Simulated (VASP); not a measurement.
All values below come from PBEsol GGA, VASP's PBE PAW potentials (set 64) (plane waves; VASP 6.6.1).

The input files of a VASP run:

File KPOINTS:
```
K-points
0
gamma
  7 7 7
```

**POSCAR**
```
TlBr
1
    3.9104678260    -0.0000000000    -0.0000000000
   -0.0000000000     3.9104678260    -0.0000000000
    0.0000000000    -0.0000000000     3.9104678260
Tl Br
1 1
Direct
  0.0000000000   0.0000000000   0.0000000000
  0.5000000000   0.5000000000   0.5000000000
```

**INCAR**
```
# general
SYSTEM    =  TlBr
PREC      =  Accurate
ENCUT     =  400
LREAL     =  .FALSE.
LASPH     =  .TRUE.

# electronic loop
EDIFF     =  1E-8
NELM      =  100
ALGO      =  Normal
LMAXMIX   =  4

# smearing
ISMEAR    =  0
SIGMA     =  0.01

# functional
GGA       =  PS

# ions
IBRION    =  8
NSW       =  1

# output
LWAVE     =  .FALSE.
LCHARG    =  .FALSE.

# other
LEPSILON  =  .TRUE.
```

POTCAR, in this order: Tl_d Br (PBE.64 set). Program: vasp_std.

Output

File OUTCAR:
```
 ion  position               nearest neighbor table
   1  0.000  0.000  0.000-   2 3.39   2 3.39   2 3.39   2 3.39   2 3.39   2 3.39   2 3.39   2 3.39
  LATTYP: Found a simple cubic cell.
 ALAT       =     3.9104678260
 Subroutine PRICEL returns:
 Original cell was already a primitive cell.
 Subroutine GETGRP returns: Found 48 space group operations
The static configuration has the point symmetry O_h .
The dynamic configuration has the point symmetry O_h .
 Subroutine INISYM returns: Found 48 space group operations
 Subroutine IBZKPT returns following result:
 Found     20 irreducible k-points:

 Following reciprocal coordinates:
            Coordinates               Weight
  0.000000  0.000000  0.000000      1.000000
  0.142857  0.000000  0.000000      6.000000
  0.285714  0.000000  0.000000      6.000000
  0.428571  0.000000  0.000000      6.000000
  0.142857  0.142857  0.000000     12.000000
  0.285714  0.142857  0.000000     24.000000
  0.428571  0.142857  0.000000     24.000000
  0.285714  0.285714  0.000000     12.000000
  0.428571  0.285714  0.000000     24.000000
  0.428571  0.428571  0.000000     12.000000
  0.142857  0.142857  0.142857      8.000000
  0.285714  0.142857  0.142857     24.000000
  0.428571  0.142857  0.142857     24.000000
  0.285714  0.285714  0.142857     24.000000
  0.428571  0.285714  0.142857     48.000000
  0.428571  0.428571  0.142857     24.000000
  0.285714  0.285714  0.285714      8.000000
  0.428571  0.285714  0.285714     24.000000
  0.428571  0.428571  0.285714     24.000000
  0.428571  0.428571  0.428571      8.000000
 Subroutine IBZKPT_HF returns following result:
   k-points           NKPTS =     20   k-points in BZ     NKDIM =     20   number of bands    NBANDS=     14
   number of dos      NEDOS =    301   number of ions     NIONS =      2
   total plane-waves  NPLWV =  21952
   dimension x,y,z NGX =    28 NGY =   28 NGZ =   28
   dimension x,y,z NGXF=    56 NGYF=   56 NGZF=   56
   ions per type =               1   1
   PREC   = accura    normal or accurate (medium, high low for compatibility)
   ISTART =      0    job   : 0-new  1-cont  2-samecut
   ICHARG =      2    charge: 1-file 2-atom 10-const
   ISPIN  =      1    spin polarized calculation?
   LNONCOLLINEAR =      F non collinear calculations
   LSORBIT =      F    spin-orbit coupling
   INIWAV =      1    electr: 0-lowe 1-rand  2-diag
   ENCUT  =  400.0 eV  29.40 Ry    5.42 a.u.   6.38  6.38  6.38*2*pi/ulx,y,z
   NELM   =    100;   NELMIN=  2; NELMDL= -5     # of ELM steps
   EDIFF  = 0.1E-07   stopping-criterion for ELM
   LREAL  =      F    real-space projection
   NLSPLINE    = F    spline interpolate recip. space projectors
   LMAXMIX     =    4 max onsite mixed and CHGCAR
   VOSKOWN=      0    Vosko Wilk Nusair interpolation
   EDIFFG = 0.1E-06   stopping-criterion for IOM
   NSW    =      1    number of steps for IOM
   NBLOCK =      1;   KBLOCK =      1    inner block; outer block
   IBRION =      8    ionic relax: 0-MD 1-quasi-New 2-CG
   NFREE  =      0    steps in history (QN), initial steepest desc. (CG)
   ISIF   =      2    stress and relaxation
   ISYM   =      2    0-nonsym 1-usesym 2-fastsym
   TEIN   =    0.0    initial temperature
   TEBEG  =    0.0;   TEEND  =   0.0 temperature during run
   SMASS  =  -3.00    Nose mass-parameter (am)
   PSTRESS=    0.0 pullay stress
   NELECT =      20.0000    total number of electrons
   EFERMI =   0.00;   METHOD = LEGACY
   ISMEAR =     0;   SIGMA  =   0.01  broadening in eV -4-tet -1-fermi 0-gaus
   IALGO  =     38    algorithm
   LDIAG  =      T    sub-space diagonalisation (order eigenvalues)
   IMIX   =      4    mixing-type and parameters
     AMIX     =   0.40;   BMIX     =  1.00
     AMIX_MAG =   1.60;   BMIX_MAG =  1.00
...
```

**OUTCAR**
```


 HEAD OF MICROSCOPIC STATIC DIELECTRIC TENSOR (INDEPENDENT PARTICLE, excluding Hartree and local field effects)
 ------------------------------------------------------
           7.171194     0.000000     0.000000
          -0.000000     7.171194     0.000000
           0.000000    -0.000000     7.171194
 ------------------------------------------------------

 MACROSCOPIC STATIC DIELECTRIC TENSOR (including local field effects in DFT)
 ------------------------------------------------------
           6.588323     0.000000     0.000000
           0.000000     6.588323     0.000000
           0.000000     0.000000     6.588323
 ------------------------------------------------------

 PIEZOELECTRIC TENSOR (including local field effects)  for field in x, y, z        (e  Angst)
          XX          YY          ZZ          XY          YZ          ZX
  --------------------------------------------------------------------------------
  x     0.00000     0.00000     0.00000     0.00000     0.00000     0.00000
  y     0.00000     0.00000     0.00000     0.00000     0.00000     0.00000
  z     0.00000     0.00000     0.00000     0.00000     0.00000     0.00000

 PIEZOELECTRIC TENSOR (including local field effects)  for field in x, y, z        (C/m^2)
          XX          YY          ZZ          XY          YZ          ZX
  --------------------------------------------------------------------------------
  x     0.00000     0.00000     0.00000     0.00000     0.00000     0.00000
  y     0.00000     0.00000     0.00000     0.00000     0.00000     0.00000
  z     0.00000     0.00000     0.00000     0.00000     0.00000     0.00000

 BORN EFFECTIVE CHARGES (including local field effects) (in |e|, cummulative output)
 ---------------------------------------------------------------------------------
 ion    1
    1     2.17785    -0.00000    -0.00000
    2     0.00000     2.17785     0.00000
    3     0.00000     0.00000     2.17785
 ion    2
    1    -2.17785     0.00000     0.00000
    2    -0.00000    -2.17785    -0.00000
    3    -0.00000     0.00000    -2.17785
```
(Selected blocks of OUTCAR.)

The dielectric response may not be converged in the k-mesh; for small gaps it tends to come out too large.

The compound is TlBr in the CsCl type structure. It was relaxed first, which changed the volume by -6 %.
